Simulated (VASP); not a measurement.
Level of theory: modified Becke-Johnson potential (mBJ), VASP's LDA PAW potentials (set 64) (plane waves; VASP).

A VASP calculation is set up with these files.

File POSCAR:
```
BAs
1
    4.8325459209     0.0000000000     0.0000000000
    0.0000000000     3.4226102116     0.0000000000
    0.0000000000     0.0000000000     3.3360661667
B As
2 2
Direct
  0.9989717665   0.0000000000   0.0000000000
  0.4989717665   0.5000000000   0.5000000000
  0.2510282335   0.0000000000   0.5000000000
  0.7510282335   0.5000000000   0.0000000000
```

INCAR:
```
SYSTEM = BAs
PREC = Accurate; ENCUT = 520; LREAL = .FALSE.
LASPH = .TRUE.
EDIFF = 1E-6; NELM = 200; ALGO = Normal
LMAXMIX = 4; LMIXTAU = .TRUE.
ISMEAR = 0; SIGMA = 0.05
METAGGA = MBJ
ISIF = 0
LWAVE = .FALSE.; LCHARG = .FALSE.; LORBIT = 11
```

### KPOINTS_OPT
```
k-points along high-symmetry lines
15
Line-mode
Reciprocal
  0.000000   0.000000   0.000000 ! GAMMA
  0.500000   0.500000   0.000000 ! S

  0.000000   0.000000   0.000000 ! GAMMA
  0.000000   0.000000   0.500000 ! Z

  0.000000   0.000000   0.000000 ! GAMMA
  0.500000   0.000000   0.000000 ! X

  0.000000   0.000000   0.000000 ! GAMMA
  0.000000   0.500000   0.000000 ! Y

  0.000000   0.000000   0.000000 ! GAMMA
  0.500000   0.000000   0.500000 ! U

  0.000000   0.000000   0.000000 ! GAMMA
  0.000000   0.500000   0.500000 ! T

  0.500000   0.500000   0.000000 ! S
  0.500000   0.500000   0.500000 ! R

  0.000000   0.000000   0.500000 ! Z
  0.500000   0.500000   0.500000 ! R
```

**KPOINTS**
```
Automatic mesh
0
Gamma
5 7 7
0 0 0
```

POTCAR, in this order: B As (LDA.64 set). Program: vasp_std. Read from the step before: WAVECAR.

The run wrote:

**OSZICAR**
```
       N       E                     dE             d eps       ncg     rms          rms(c)
DAV:   1    -0.672433649996E+02   -0.67243E+02   -0.23211E+00  1152   0.172E+01    0.169E+00
DAV:   2    -0.674674165765E+02   -0.22405E+00   -0.20397E+00  1168   0.140E+01    0.355E+00
DAV:   3    -0.675772820857E+02   -0.10987E+00   -0.76627E-02  1500   0.188E+00    0.424E+00
DAV:   4    -0.671888346010E+02    0.38845E+00   -0.55770E-03  1360   0.843E-01    0.340E+00
DAV:   5    -0.664675674070E+02    0.72127E+00   -0.11200E-01  1308   0.239E+00    0.189E+00
DAV:   6    -0.660981123883E+02    0.36946E+00   -0.86566E-03  1300   0.754E-01    0.112E+00
DAV:   7    -0.659856985456E+02    0.11241E+00   -0.31535E-03  1368   0.548E-01    0.823E-01
DAV:   8    -0.660550605778E+02   -0.69362E-01   -0.84930E-03  1424   0.674E-01    0.509E-01
DAV:   9    -0.660438821625E+02    0.11178E-01   -0.32118E-03  1456   0.361E-01    0.163E-01
DAV:  10    -0.660308317730E+02    0.13050E-01   -0.27512E-04  1480   0.133E-01    0.528E-02
DAV:  11    -0.660312498706E+02   -0.41810E-03   -0.17488E-04  1228   0.128E-01    0.489E-02
DAV:  12    -0.660390029631E+02   -0.77531E-02   -0.16953E-04  1260   0.115E-01    0.306E-02
DAV:  13    -0.660395051491E+02   -0.50219E-03   -0.33709E-05  1216   0.556E-02    0.268E-02
DAV:  14    -0.660408756479E+02   -0.13705E-02   -0.34997E-06  1368   0.173E-02    0.176E-02
DAV:  15    -0.660436928645E+02   -0.28172E-02   -0.10809E-06   844   0.970E-03    0.372E-03
DAV:  16    -0.660431766737E+02    0.51619E-03   -0.51378E-07   648   0.743E-03    0.255E-03
DAV:  17    -0.660431082221E+02    0.68452E-04   -0.19485E-07   632   0.334E-03    0.529E-04
DAV:  18    -0.660430257846E+02    0.82438E-04   -0.62295E-08   636   0.189E-03    0.286E-04
DAV:  19    -0.660429616569E+02    0.64128E-04   -0.12326E-08   624   0.114E-03    0.939E-05
DAV:  20    -0.660430108496E+02   -0.49193E-04   -0.41462E-09   624   0.512E-04    0.270E-04
DAV:  21    -0.660429892811E+02    0.21568E-04   -0.83398E-10   624   0.233E-04    0.204E-04
DAV:  22    -0.660429788339E+02    0.10447E-04   -0.62800E-10   624   0.209E-04    0.851E-05
DAV:  23    -0.660429743964E+02    0.44375E-05   -0.20158E-10   624   0.931E-05    0.372E-05
DAV:  24    -0.660429669960E+02    0.74004E-05   -0.75941E-11   624   0.653E-05    0.773E-06
DAV:  25    -0.660429661044E+02    0.89167E-06   -0.16542E-11   624   0.310E-05
   1 F= -.66042966E+02 E0= -.66042966E+02  d E =-.244438E-12
       N       E                     dE             ncg
       N       E                     dE             ncg
       N       E                     dE             ncg
```

**OUTCAR**
```
------------------------ aborting loop because EDIFF is reached ----------------------------------------
  volume of cell :       55.18
      direct lattice vectors                 reciprocal lattice vectors
     4.832545921  0.000000000  0.000000000     0.206930263  0.000000000  0.000000000
     0.000000000  3.422610212  0.000000000     0.000000000  0.292174667  0.000000000
     0.000000000  0.000000000  3.336066167     0.000000000  0.000000000  0.299754246
  FREE ENERGIE OF THE ION-ELECTRON SYSTEM (eV)
  ---------------------------------------------------
  free  energy   TOTEN  =       -66.0429661044 eV

  energy  without entropy=      -66.0429661044  energy(sigma->0) =      -66.04296610

     CMBJ =    1.0000

     CMBJA=   -0.0120

     CMBJB=    1.0230

     CMBJE=    0.5000

    CMBJ =    1.2137

 total charge

# of ion       s       p       d       tot
------------------------------------------
    1        0.670   1.146   0.000   1.816
    2        0.670   1.146   0.000   1.816
    3        1.189   1.695   0.099   2.983
    4        1.189   1.695   0.099   2.983
--------------------------------------------------
tot          3.718   5.682   0.198   9.598
```
(Selected blocks of OUTCAR.)

**OUTCAR**
```
 val. band max:        6.1979704848   @ k =   0.0000   0.0000   0.0000

 cond. band min:       7.8051566649   @ k =   0.0000   0.4286   0.4286


 Fermi energy:         6.4214120935

 k-point     1 :       0.0000    0.0000    0.0000
  band No.  band energies     occupation
      1      -9.0869      2.00000
      2      -4.9538      2.00000
      3      -2.4903      2.00000
      4       2.0622      2.00000
      5       2.4458      2.00000
      6       5.9669      2.00000
      7       5.9920      2.00000
      8       6.1980      2.00000
      9       7.9284      0.00000
     10       8.4873      0.00000
     11       9.6179      0.00000
     12       9.8152      0.00000

 k-point     2 :       0.2000    0.0000    0.0000
  band No.  band energies     occupation
      1      -8.8733      2.00000
      2      -5.9012      2.00000
      3      -1.2704      2.00000
      4       2.2823      2.00000
      5       2.6610      2.00000
      6       5.0053      2.00000
      7       5.2119      2.00000
      8       5.4821      2.00000
      9       7.8731      0.00000
     10       9.0867      0.00000
     11       9.4232      0.00000
     12      10.6750      0.00000

 k-point     3 :       0.4000    0.0000    0.0000
  band No.  band energies     occupation
      1      -8.2397      2.00000
      2      -7.2156      2.00000
      3       0.8246      2.00000
      4       2.9303      2.00000
      5       3.0293      2.00000
      6       3.2930      2.00000
      7       3.9587      2.00000
      8       4.2891      2.00000
      9       8.1124      0.00000
     10       8.6955      0.00000
     11      10.4320      0.00000
     12      12.0727      0.00000

 k-point     4 :       0.0000    0.1429    0.0000
  band No.  band energies     occupation
      1      -8.8720      2.00000
      2      -4.9393      2.00000
      3      -2.3613      2.00000
      4       1.1863      2.00000
      5       2.6301      2.00000
      6       4.5449      2.00000
...
```

mBJ is a potential without an energy functional, so only the levels count.

The compound is BAs in the zinc blende structure. This cell is a bulk model, without surfaces, of a (110) film held at an in-plane strain of +2 % and +2 %. It is twice the primitive cell, so its bands are folded: the lowest empty levels listed at Γ come from the edge of the primitive cell's zone, and their distance from the valence band's top is not the direct gap of BAs.
